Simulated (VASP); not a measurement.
A cell of TiN (rock salt) near equilibrium:

```xyz
2
Lattice="0.0000 2.1200 2.1200 2.1200 0.0000 2.1200 2.1200 2.1200 0.0000" Properties=species:S:1:pos:R:3 pbc="T T T"
Ti     0.0000     0.0000     0.0000
N      2.1200     2.1200     2.1200
```

The numbers are results of r2SCAN meta-GGA, VASP's PBE PAW potentials (set 64) (plane waves; VASP 6.6.1), not measurements.

```
run               ΔE (meV/atom)   σxx   σyy   σzz  largest shear component, with its sign (GPa)  largest force (eV/Å)
----------------  -------------  ----  ----  ----  --------------------------------------------  --------------------
as it is                    0.0  0.05  0.05  0.05                                          0.00                 0.000
after one change            1.6  0.06  0.06  0.34                                          0.00                 0.270
```
Stress is in GPa, positive when the cell is compressed.

Name the change that produced these shifts.
A) uniaxial strain of +4.0 % along z
B) isotropic strain of +1.0 %
C) atom 1 (Ti) moved by -0.025 Å along z
D) atom 1 (Ti) moved by -0.075 Å along z

C, atom 1 (Ti) moved by -0.025 Å along z

The compound is TiN in the rock salt structure. The cell was not relaxed at this level. The electron count is odd and the run is not spin-polarised, which forces a metal.
